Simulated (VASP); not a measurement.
# Y2Al (Fm-3m) in VASP: single point with PBE

Aim: the single point of Y2Al with PBE.

All numbers are computed with VASP 6.6.1; they aren't measurements. Logs are shortened: lines on timing, memory, paths and dates and some standing lists are left out, and cuts for length are marked.

### Step 1. The cell of the first run

Symmetry: Fm-3m, No. 225, cubic system. The conventional cell has a = 7.163 Å, b = 7.163 Å, c = 7.163 Å, α = 90.00°, β = 90.00°, γ = 90.00°. Y (site symmetry -43m) has 4 Al at 3.10 Å and 6 Y at 3.58 Å within 4.1 Å. Al (site symmetry m-3m) has 8 Y at 3.10 Å within 4.1 Å.

The cell was generated, and may not be a known phase.

### Step 2. Single point, PBE

Contents of INCAR:

```
ALGO     = Normal         # electronic algorithm
EDIFF    = 1E-6           # SCF threshold, eV
ENCUT    = 500            # plane-wave cutoff, eV
GGA      = PE             # functional
GGA_COMPAT= F            
ISIF     = 2              # what is computed and relaxed
ISMEAR   = 0              # smearing method
LASPH    = T              # aspherical terms in the spheres
LCHARG   = F              # write CHGCAR
LREAL    = F              # projectors in reciprocal space
LWAVE    = F              # write WAVECAR
NBANDS   = 20             # bands
NELM     = 120            # most SCF steps
PREC     = Accurate       # precision mode
SIGMA    = 0.1            # smearing width, eV
```

Contents of KPOINTS:

```
k-points
0
Gamma
  6 6 6
```

Contents of POSCAR:

```
Y2Al
1.0
    0.0000000000      3.5813123207      3.5813123207
    3.5813123207      0.0000000000      3.5813123207
    3.5813123207      3.5813123207      0.0000000000
Y Al
2 1
Direct
    0.2500000000      0.2500000000      0.2500000000
    0.7500000000      0.7500000000      0.7500000000
    0.0000000000      0.0000000000      0.0000000000
```

Potentials or basis: VASP PAW PBE potentials, release 64 (Y_sv, Al).

Command:

```bash
cat potpaw_PBE.64/Y_sv/POTCAR potpaw_PBE.64/Al/POTCAR > POTCAR
mpirun -np 1 vasp_std > vasp.out
```

OUTCAR:

```text
EDIFF = 1E-6
   ENCUT = 500
   GGA = PE
   ISIF = 2
   ISMEAR = 0
   LASPH = T
   LREAL = F
   NELM = 120
   PREC = Accurate

 ion  position               nearest neighbor table
   1  0.250  0.250  0.250-   3 3.10   3 3.10   3 3.10   3 3.10   2 3.58   2 3.58   2 3.58   2 3.58
                             2 3.58   2 3.58
   2  0.750  0.750  0.750-   3 3.10   3 3.10   3 3.10   3 3.10   1 3.58   1 3.58   1 3.58   1 3.58
                             1 3.58   1 3.58
   3  0.000  0.000  0.000-   2 3.10   2 3.10   2 3.10   1 3.10   1 3.10   1 3.10   2 3.10   1 3.10

  LATTYP: Found a face centered cubic cell.
 ALAT       =     7.1626246414

  Lattice vectors:

 A1 = (   0.0000000000,   3.5813123207,   3.5813123207)
 A2 = (   3.5813123207,   0.0000000000,   3.5813123207)
 A3 = (   3.5813123207,   3.5813123207,   0.0000000000)

Analysis of symmetry for initial positions (statically):
=====================================================================
 Subroutine PRICEL returns:
 Original cell was already a primitive cell.

 Routine SETGRP: Setting up the symmetry group for a
 face centered cubic supercell.

 Subroutine GETGRP returns: Found 48 space group operations
 (whereof 48 operations were pure point group operations)
 out of a pool of 48 trial point group operations.

The static configuration has the point symmetry O_h .

Analysis of symmetry for dynamics (positions and initial velocities):
=====================================================================
 Subroutine PRICEL returns:
 Original cell was already a primitive cell.

 Routine SETGRP: Setting up the symmetry group for a
 face centered cubic supercell.

 Subroutine GETGRP returns: Found 48 space group operations
 (whereof 48 operations were pure point group operations)
 out of a pool of 48 trial point group operations.

The dynamic configuration has the point symmetry O_h .

 Subroutine INISYM returns: Found 48 space group operations
 (whereof 48 operations are pure point group operations),
 and found     1 'primitive' translations

----------------------------------------------------------------------------------------

                                     Primitive cell

  volume of cell :      91.8664

  direct lattice vectors                    reciprocal lattice vectors
     0.000000000  3.581312321  3.581312321    -0.139613626  0.139613626  0.139613626
     3.581312321  0.000000000  3.581312321     0.139613626 -0.139613626  0.139613626
     3.581312321  3.581312321  0.000000000     0.139613626  0.139613626 -0.139613626

  length of vectors
     5.064740455  5.064740455  5.064740455     0.241817894  0.241817894  0.241817894

  position of ions in fractional coordinates (direct lattice)
     0.250000000  0.250000000  0.250000000
     0.750000000  0.750000000  0.750000000
     0.000000000  0.000000000  0.000000000

  ion indices of the primitive-cell ions
   primitive index   ion index
                 1           1
                 2           2
                 3           3

----------------------------------------------------------------------------------------

 KPOINTS: k-points

Automatic generation of k-mesh.
 Grid dimensions read from file:
 generate k-points for:    6    6    6

 Generating k-lattice:

  Cartesian coordinates                     Fractional coordinates (reciprocal lattice)
    -0.023268938  0.023268938  0.023268938     0.166666667  0.000000000  0.000000000
     0.023268938 -0.023268938  0.023268938     0.000000000  0.166666667  0.000000000
     0.023268938  0.023268938 -0.023268938     0.000000000  0.000000000  0.166666667

  Length of vectors
     0.040302982  0.040302982  0.040302982

  Shift w.r.t. Gamma in fractional coordinates (k-lattice)
     0.000000000  0.000000000  0.000000000

 Subroutine IBZKPT returns following result:
 ===========================================

 Found     16 irreducible k-points:

 Following reciprocal coordinates:
            Coordinates               Weight
  0.000000  0.000000  0.000000      1.000000
  0.166667  0.000000  0.000000      8.000000
  0.333333  0.000000  0.000000      8.000000
  0.500000  0.000000  0.000000      4.000000
  0.166667  0.166667  0.000000      6.000000
  0.333333  0.166667  0.000000     24.000000
[... 8 lines left out ...]
 -0.333333  0.333333  0.166667     24.000000
 -0.333333  0.500000  0.166667     12.000000
   k-points           NKPTS =     16   k-points in BZ     NKDIM =     16   number of bands    NBANDS=     20
   number of dos      NEDOS =    301   number of ions     NIONS =      3
   total plane-waves  NPLWV =  64000
   dimension x,y,z NGX =    40 NGY =   40 NGZ =   40
   dimension x,y,z NGXF=    80 NGYF=   80 NGZF=   80
   ions per type =               2   1
   NGX,Y,Z   is equivalent  to a cutoff of  13.13, 13.13, 13.13 a.u.
   NGXF,Y,Z  is equivalent  to a cutoff of  26.26, 26.26, 26.26 a.u.
 SYSTEM =  unknown system
   PREC   = accura    normal or accurate (medium, high low for compatibility)
   ISTART =      0    job   : 0-new  1-cont  2-samecut
   ICHARG =      2    charge: 1-file 2-atom 10-const
   ISPIN  =      1    spin polarized calculation?
   LNONCOLLINEAR =      F non collinear calculations
   LSORBIT =      F    spin-orbit coupling
   LASPH  =      T    aspherical Exc in radial PAW
   ENCUT  =  500.0 eV  36.75 Ry    6.06 a.u.   9.23  9.23  9.23*2*pi/ulx,y,z
   NELM   =    120;   NELMIN=  2; NELMDL= -5     # of ELM steps
   EDIFF  = 0.1E-05   stopping-criterion for ELM
   LREAL  =      F    real-space projection
   EDIFFG = 0.1E-04   stopping-criterion for IOM
   NSW    =      0    number of steps for IOM
   IBRION =     -1    ionic relax: 0-MD 1-quasi-New 2-CG
   NFREE  =      0    steps in history (QN), initial steepest desc. (CG)
   ISIF   =      2    stress and relaxation
   ISYM   =      2    0-nonsym 1-usesym 2-fastsym
   POTIM  = 0.5000    time-step for ionic-motion
   TEBEG  =    0.0;   TEEND  =   0.0 temperature during run
   PSTRESS=    0.0 pullay stress
   NELECT =      25.0000    total number of electrons
   NUPDOWN=      -1.0000    fix difference up-down
   EMIN   =  10.00;   EMAX   =-10.00  energy-range for DOS
   EFERMI =   0.00;   METHOD = LEGACY
   ISMEAR =     0;   SIGMA  =   0.10  broadening in eV -4-tet -1-fermi 0-gaus
   EFERMI_NEDOS =   21; number of points for ismear=-14 and -15
   IALGO  =     38    algorithm
   IMIX   =      4    mixing-type and parameters
     AMIX     =   0.40;   BMIX     =  1.00
     AMIX_MAG =   1.60;   BMIX_MAG =  1.00
  volume/ion in A,a.u.               =      30.62       206.65
  Fermi-wavevector in a.u.,A,eV,Ry     =   1.060887  2.004787 15.313114  1.125482
  Thomas-Fermi vector in A             =   2.196284
   LORBIT       =      0    0 simple, 1 ext, 2 COOP (PROOUT), +10 PAW based schemes
   GGA     = PE    functional components
   LHFCALC =     F    Hartree Fock is set to
   AEXX    =    0.0000 exact exchange contribution
   IVDW    =     0    specifies the selected vdW correction
   LEPSILON=     F    determine dielectric tensor
   LRPA    =     F    only Hartree local field effects (RPA)
 non-spin polarized calculation
 Gauss-broadening in eV      SIGMA  =   0.10
  energy-cutoff  :      500.00
  volume of cell :       91.87
 maximum number of plane-waves:      2357
 NGX is ok and might be reduce to    40
   NGX = 19   NGY = 19   NGZ = 19

 number of electron      24.9999999 magnetization

 Free energy of the ion-electron system (eV)
  ---------------------------------------------------
  ext. energy  EPLUGINS =         0.00000000
  ---------------------------------------------------
  free energy    TOTEN  =       -16.81153503 eV

  energy without entropy =      -16.79154868  energy(sigma->0) =      -16.80154186

 E-fermi :   2.9865     XC(G=0):  -9.0682

 val. band max:        2.9524532547   @ k =   0.1667   0.1667   0.0000
 cond. band min:       3.0636108503   @ k =  -0.1667   0.1667   0.0000
 fundamental gap:      0.1111575956
 Fermi energy:         2.9865421292

 k-point     1 :       0.0000    0.0000    0.0000
  band No.  band energies     occupation
      1     -39.8928      2.00000
      2     -39.8283      2.00000
      3     -19.9530      2.00000
      4     -19.9530      2.00000
      5     -19.9530      2.00000
      6     -19.7244      2.00000
[... 12 lines left out ...]
     19       8.0348      0.00000
     20       8.0348      0.00000

 k-point     2 :       0.1667    0.0000    0.0000
  band No.  band energies     occupation
      1     -39.8884      2.00000
      2     -39.8325      2.00000
      3     -19.9415      2.00000
      4     -19.9387      2.00000
      5     -19.9387      2.00000
      6     -19.7445      2.00000
[... 12 lines left out ...]
     19       6.9566      0.00000
     20       7.0387      0.00000

 k-point     3 :       0.3333    0.0000    0.0000
  band No.  band energies     occupation
      1     -39.8764      2.00000
      2     -39.8442      2.00000
      3     -19.9080      2.00000
      4     -19.8991      2.00000
      5     -19.8991      2.00000
      6     -19.7952      2.00000
[... 12 lines left out ...]
     19       5.9130      0.00000
     20       5.9130      0.00000

 k-point     4 :       0.5000    0.0000    0.0000
  band No.  band energies     occupation
      1     -39.8602      2.00000
      2     -39.8602      2.00000
      3     -19.8602      2.00000
      4     -19.8514      2.00000
      5     -19.8448      2.00000
      6     -19.8448      2.00000
[... 245 lines left out ...]
 k-point    15 :      -0.3333    0.3333    0.1667
  band No.  band energies     occupation
      1     -39.8601      2.00000
      2     -39.8600      2.00000
      3     -19.9946      2.00000
      4     -19.9881      2.00000
      5     -19.8467      2.00000
      6     -19.8466      2.00000
[... 12 lines left out ...]
     19       5.8977      0.00000
     20       6.2905      0.00000

 k-point    16 :      -0.3333    0.5000    0.1667
  band No.  band energies     occupation
      1     -39.8654      2.00000
      2     -39.8546      2.00000
      3     -20.0251      2.00000
      4     -20.0023      2.00000
      5     -19.9196      2.00000
      6     -19.7721      2.00000
[... 12 lines left out ...]
     19       5.7986      0.00000
     20       6.8230      0.00000

------------------------ aborting loop because EDIFF is reached ----------------------------------------

  FORCE on cell =-STRESS in cart. coord.  units (eV):
  Direction    XX          YY          ZZ          XY          YZ          ZX
  --------------------------------------------------------------------------------------
  -------------------------------------------------------------------------------------
  Total        0.0024703      0.0024703      0.0024703      0.0000000      0.0000000      0.0000000
  in kB        0.0430824      0.0430824      0.0430824      0.0000000      0.0000000      0.0000000
  external PRESSURE =       0.0430824 kB  Pullay stress =       0.0000000 kB

 VOLUME and BASIS-vectors are now :
 -----------------------------------------------------------------------------
  energy-cutoff  :      500.00
  volume of cell :       91.87
      direct lattice vectors                 reciprocal lattice vectors
     0.000000000  3.581312321  3.581312321    -0.139613626  0.139613626  0.139613626
     3.581312321  0.000000000  3.581312321     0.139613626 -0.139613626  0.139613626
     3.581312321  3.581312321  0.000000000     0.139613626  0.139613626 -0.139613626

 POSITION                                       TOTAL-FORCE (eV/Angst)
 -----------------------------------------------------------------------------------
      1.79066      1.79066      1.79066        -0.000000      0.000000     -0.000000
      5.37197      5.37197      5.37197         0.000000     -0.000000      0.000000
      0.00000      0.00000      0.00000        -0.000000     -0.000000      0.000000
 -----------------------------------------------------------------------------------
    total drift:                                0.000000     -0.000000      0.000000

  FREE ENERGIE OF THE ION-ELECTRON SYSTEM (eV)
  ---------------------------------------------------
  free  energy   TOTEN  =       -16.8115350341 eV

  energy  without entropy=      -16.7915486761  energy(sigma->0) =      -16.80154186
```

Wall time 55 s (1 thread of Intel Xeon 8481C, shared host); peak memory 0.25 GiB.

Results:

```yaml
Free_energy: -16.8115 eV
Pressure: 0.0 GPa
Band_gap_on_the_k_mesh: zero (an odd number of electrons rules out a gap without spin polarisation)
```

The gap in the log of VASP goes by the Fermi energy; the results here count the filled bands.